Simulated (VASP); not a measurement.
# Ga2PN (R3m) in VASP: a series of runs, part 2 of 2

VASP 6.6.1. The steps go on from the part before.

**4. Band structure, PBEsol**

This run uses another cell than the first one, of 15.43 Å³/atom, 0.986 times its volume.

The input, INCAR:

```
SYSTEM = Ga2PN
PREC     = Accurate       ! precision mode
ENCUT    = 520            ! plane-wave cutoff, eV
EDIFF    = 1E-6           ! SCF threshold, eV
ISMEAR   = 0              ! smearing method
SIGMA    = 0.02           ! smearing width, eV
LREAL    = .FALSE.        ! projectors in reciprocal space
LASPH    = .TRUE.         ! aspherical terms in the spheres
NELM     = 80             ! most SCF steps
ALGO     = Normal         ! electronic algorithm
ISIF     = 2              ! what is computed and relaxed
LWAVE    = .FALSE.        ! write WAVECAR
LCHARG   = .FALSE.        ! write CHGCAR
GGA      = PS             ! functional
NBANDS   = 26             ! bands
```

The input, KPOINTS:

```
Automatic mesh
0
G
  8 8 8
  0 0 0
```

The input, POSCAR:

```
Ga2PN
1.0
    0.0000000000     -2.4896565500     -2.4896565500
   -2.4896565500      0.0000000000     -2.4896565500
    2.4896565500      2.4896565500     -4.9793131000
Ga N P
2 1 1
Direct
    0.5000000000      0.5000000000      0.5000000000
    0.0000000000      0.0000000000      0.0000000000
    0.8750000000      0.8750000000      0.3750000000
    0.3750000000      0.3750000000      0.8750000000
```

The input, KPOINTS_OPT:

```
path GLB1,BZGX,QFP1Z,LP
10
line-mode
reciprocal
 0.0000000000  0.0000000000  0.0000000000  G
 0.0000000000 -0.5000000000  0.0000000000  L

 0.0000000000 -0.5000000000  0.0000000000  L
 0.3750000000 -0.3125000000  0.1875000000  B1

 0.3125000000 -0.3125000000  0.5000000000  B
 0.0000000000  0.0000000000  0.5000000000  Z

 0.0000000000  0.0000000000  0.5000000000  Z
 0.0000000000  0.0000000000  0.0000000000  G

 0.0000000000  0.0000000000  0.0000000000  G
 0.3437500000 -0.3437500000  0.0000000000  X

 0.3437500000 -0.3125000000  0.3437500000  Q
 0.5000000000  0.0000000000  0.5000000000  F

 0.5000000000  0.0000000000  0.5000000000  F
 0.4687500000  0.0000000000  0.6562500000  P1

 0.4687500000  0.0000000000  0.6562500000  P1
 0.0000000000  0.0000000000  0.5000000000  Z

 0.0000000000 -0.5000000000  0.0000000000  L
 0.0000000000 -0.4687500000  0.3437500000  P
```

Started as:

```console
$ cat potpaw_PBE.64/Ga_d/POTCAR potpaw_PBE.64/N/POTCAR potpaw_PBE.64/P/POTCAR > POTCAR
$ mpirun -np 1 vasp_std > vasp.out
```

It took 74 s on 1 thread of Intel Xeon 6975P-C (Granite Rapids), shared host; peak memory 0.29 GiB.

It converged, with:

* Free energy: -21.1879 eV
* Pressure: 5.1 GPa
* Largest force: 3.863 eV/Å
* Band gap on the k mesh: 0.35 eV, direct
* Band gap along the path: 0.35 eV, direct

Forces on the atoms (eV/Å):
```
Ga  -2.230 -2.230  2.230
Ga   2.102  2.102 -2.102
N   -0.073 -0.073  0.073
P    0.201  0.201 -0.201
```

Stress tensor (GPa, compression positive):
```
 5.12 -0.55  0.55
-0.55  5.12  0.55
 0.55  0.55  5.12
```

Levels at the corners of the path, in eV from the valence-band top:
```
point  band 14  band 15  band 16  band 17  band 18  band 19  band 20  band 21  band 22  band 23
    Γ    -1.21    -1.21    -0.26     0.00     0.00     0.35     3.72     4.88     4.88     6.20
    L    -5.59    -3.61    -3.13    -2.31    -1.97     2.62     3.56     4.25     5.90     7.05
    L    -5.59    -3.61    -3.13    -2.31    -1.97     2.62     3.56     4.25     5.90     7.05
   B1    -6.00    -4.73    -3.51    -2.21    -2.18     2.62     3.99     5.05     6.97     7.40
    B    -6.00    -4.73    -3.51    -2.21    -2.18     2.62     3.99     5.05     6.97     7.40
    Z    -3.28    -0.98    -0.98    -0.37    -0.37     2.20     3.44     5.12     5.12     5.54
    Z    -3.28    -0.98    -0.98    -0.37    -0.37     2.20     3.44     5.12     5.12     5.54
    Γ    -1.21    -1.21    -0.26     0.00     0.00     0.35     3.72     4.88     4.88     6.20
    Γ    -1.21    -1.21    -0.26     0.00     0.00     0.35     3.72     4.88     4.88     6.20
    X    -5.95    -4.85    -3.48    -2.43    -2.09     2.68     4.29     4.94     6.67     7.47
    Q    -5.95    -4.85    -3.48    -2.43    -2.09     2.68     4.29     4.94     6.67     7.47
    F    -6.41    -2.88    -2.78    -1.20    -1.18     1.13     2.42     3.55     6.08     6.49
    F    -6.41    -2.88    -2.78    -1.20    -1.18     1.13     2.42     3.55     6.08     6.49
   P1    -6.18    -2.89    -2.77    -1.84    -1.33     1.60     2.61     3.93     6.00     6.32
   P1    -6.18    -2.89    -2.77    -1.84    -1.33     1.60     2.61     3.93     6.00     6.32
    Z    -3.28    -0.98    -0.98    -0.37    -0.37     2.20     3.44     5.12     5.12     5.54
    L    -5.59    -3.61    -3.13    -2.31    -1.97     2.62     3.56     4.25     5.90     7.05
    P    -6.18    -2.89    -2.77    -1.84    -1.33     1.60     2.61     3.93     6.00     6.32
```

Caveat: the PAW data sets were made with another functional, which shifts forces and pressure a little.

**5. Band structure, PBE**

This run uses another cell than the first one, of 16.16 Å³/atom, 1.033 times its volume.

The input, INCAR:

```
PREC = Accurate ; ENCUT = 520
EDIFF = 1E-6 ; ISMEAR = 0
SIGMA = 0.02 ; LREAL = False
LASPH = True ; NELM = 60
ALGO = Fast ; ISIF = 2
LWAVE = False ; LCHARG = False
GGA = PE
```

The input, KPOINTS:

```
regular mesh
0
Gamma
  8 8 8
```

The input, POSCAR:

```
Ga2PN                                   
1.0
    0.0000000000     -2.5175555034     -2.5175555034
   -2.5175555034      0.0000000000     -2.5175555034
    2.5605673334      2.5605673334     -5.0781228368
  Ga              N               P             
     2     1     1
Direct
     0.5104814252115121    0.5104814252115121    0.4685557243654634
     0.9875015257076369    0.9875015257076369    0.0374954228770894
     0.8758184788207041    0.8758184788207041    0.3725445635378878
     0.3761985702601469    0.3761985702601469    0.8714042892195595
```

Edit KPOINTS_OPT of step 4 so:

```diff
@@ -1,3 +1,3 @@
 path GLB1,BZGX,QFP1Z,LP
-10
+20
 line-mode
```

Started as:

```console
$ cat potpaw_PBE.64/Ga_d/POTCAR potpaw_PBE.64/N/POTCAR potpaw_PBE.64/P/POTCAR > POTCAR
$ mpirun -np 1 vasp_std > vasp.out
```

It took 3.9 min on 1 thread of Intel Xeon Platinum 8488C (Sapphire Rapids), shared host; peak memory 0.29 GiB.

The run converged. Its results:

```yaml
Free_energy: -20.2375 eV
Pressure: 0.0 GPa
Largest_force: 0.008 eV/Å
Band_gap_along_the_path: none (metal or under the smearing width)
```

Forces on the atoms (eV/Å):
```
Ga   0.001  0.001 -0.001
Ga  -0.002 -0.002  0.002
N    0.005  0.005 -0.005
P   -0.003 -0.003  0.003
```

Levels at the corners of the path, in eV from the Fermi level:
```
point  band 15  band 16  band 17  band 18  band 19  band 20  band 21  band 22
    Γ    -2.57    -1.44    -1.07     0.10     0.10     3.76     5.00     5.00
    L    -4.21    -3.97    -3.53    -1.81     2.06     3.07     3.36     4.67
    L    -4.21    -3.97    -3.53    -1.81     2.06     3.07     3.36     4.67
   B1    -4.89    -4.30    -3.29    -2.62     2.33     3.00     3.65     6.01
    B    -4.89    -4.30    -3.29    -2.62     2.33     3.00     3.65     6.00
    Z    -2.53    -2.53    -0.07    -0.07     0.59     3.56     4.22     5.27
    Z    -2.53    -2.53    -0.07    -0.07     0.59     3.56     4.22     5.27
    Γ    -2.57    -1.44    -1.07     0.10     0.10     3.76     5.00     5.00
    Γ    -2.57    -1.44    -1.07     0.10     0.10     3.76     5.00     5.00
    X    -5.03    -4.23    -3.38    -2.64     2.32     3.47     3.49     5.53
    Q    -5.03    -4.23    -3.38    -2.64     2.32     3.47     3.49     5.53
    F    -3.73    -3.62    -1.98    -1.41     0.65     2.10     2.37     5.50
    F    -3.73    -3.62    -1.98    -1.41     0.65     2.10     2.37     5.47
   P1    -3.72    -3.67    -2.57    -1.50     1.03     2.48     2.58     5.09
   P1    -3.72    -3.67    -2.57    -1.50     1.03     2.48     2.58     5.09
    Z    -2.53    -2.53    -0.07    -0.07     0.59     3.56     4.22     5.27
    L    -4.21    -3.97    -3.53    -1.81     2.06     3.07     3.36     4.67
    P    -3.72    -3.67    -2.57    -1.50     1.03     2.48     2.58     5.09
```

**6. The runs side by side**

```tsv
level	cell	pressure (GPa)	largest force (eV/Å)
r2SCAN	R3m, 15.65 Å³/atom	0.0	0.02
PBEsol	R3m, 15.43 Å³/atom	5.1	3.86
PBE	R3m, 16.16 Å³/atom	0.0	0.01
```

Alike in all rows: task band structure; potentials or basis VASP PAW PBE potentials, release 64 (Ga_d, N, P); no spin polarisation; k mesh 8 × 8 × 8; cutoff (eV) 520; smearing gaussian 0.02 eV.

The pressure there spans 0.0 GPa (r2SCAN) to 5.1 GPa (PBEsol); a positive pressure means that this level wants a larger cell, a negative one a smaller.

Caveats: the PAW data sets were made with another functional, which shifts forces and pressure a little (some runs).

Absolute energies hang on the potentials; compare differences alone.
